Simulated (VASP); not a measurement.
Wanted: the native input for a VASP 6.6.1 run.

- Task: single point
- Functional: r2SCAN
- Potentials or basis: VASP PAW PBE potentials, release 64 (Zn, C, As)
- Cutoff: 520 eV
- k mesh: 12 × 12 × 4
- Occupations: fermi-dirac, width 0.02 eV
- Spin: no spin polarisation
- Dipole correction: no
- Further INCAR settings: ALGO = Normal; EDIFF = 1e-06; NBANDS = 21

The system is ZnAs2C.

```
CELL_PARAMETERS angstrom
3.59226 0.00000 0.00000
-1.79613 3.11099 0.00000
0.00000 0.00000 6.18099
ATOMIC_POSITIONS crystal
Zn 0.33333 0.66667 0.00670
C 0.66667 0.33333 0.51422
As 0.33333 0.66667 0.39809
As 0.66667 0.33333 0.83099
```

The cell was built by a generator and needn't be a form met in nature.

One way to write it, as run:

POSCAR

```
ZnAs2C
1.0
    3.5922618386      0.0000000000      0.0000000000
   -1.7961309193      3.1109900093      0.0000000000
    0.0000000000      0.0000000000      6.1809852877
Zn C As
1 1 2
Direct
    0.3333333333      0.6666666667      0.0066982408
    0.6666666667      0.3333333333      0.5142215090
    0.3333333333      0.6666666667      0.3980888490
    0.6666666667      0.3333333333      0.8309914013
```

INCAR.step1

```
SYSTEM = ZnAs2C
ALGO     = Normal         ! electronic algorithm
EDIFF    = 1E-4           ! SCF threshold, eV
ENCUT    = 520            ! plane-wave cutoff, eV
GGA      = PE             ! functional
ISMEAR   = -1             ! smearing method
LASPH    = .True.         ! aspherical terms in the spheres
LCHARG   = .False.        ! write CHGCAR
LREAL    = .False.        ! projectors in reciprocal space
LWAVE    = .True.         ! write WAVECAR
NBANDS   = 21             ! bands
NELM     = 100            ! most SCF steps
PREC     = Accurate       ! precision mode
SIGMA    = 0.02           ! smearing width, eV
```

INCAR.step2

```
SYSTEM = ZnAs2C
ALGO     = Normal         ! electronic algorithm
EDIFF    = 1E-6           ! SCF threshold, eV
ENCUT    = 520            ! plane-wave cutoff, eV
ISIF     = 2              ! what is computed and relaxed
ISMEAR   = -1             ! smearing method
ISTART   = 1            
LASPH    = .True.         ! aspherical terms in the spheres
LCHARG   = .False.        ! write CHGCAR
LMIXTAU  = .True.       
LREAL    = .False.        ! projectors in reciprocal space
LWAVE    = .False.        ! write WAVECAR
METAGGA  = R2SCAN         ! meta-GGA
NBANDS   = 21             ! bands
NELM     = 100            ! most SCF steps
PREC     = Accurate       ! precision mode
SIGMA    = 0.02           ! smearing width, eV
```

KPOINTS

```
k-points
0
Gamma
  12 12 4
  0 0 0
```

Potentials or basis: VASP PAW PBE potentials, release 64 (Zn, C, As).

The run is started by

```bash
$ cat potpaw_PBE.64/Zn/POTCAR potpaw_PBE.64/C/POTCAR potpaw_PBE.64/As/POTCAR > POTCAR
$ cp INCAR.step1 INCAR
$ mpirun -np 1 vasp_std > vasp.out
$ cp INCAR.step2 INCAR
$ mpirun -np 1 vasp_std > vasp.out
```

It gave:

```
Pressure               : 0.2 GPa
Largest force          : 0.023 eV/Å
Band gap on the k mesh : none (metal or under the smearing width)
```

Caveat: the PAW data sets were made with another functional, which shifts forces and pressure a little.

It took 3.2 min on 1 thread of Intel(R) Xeon(R) Platinum 8488C (Sapphire Rapids), with other jobs on the host, peak memory 0.26 GiB.
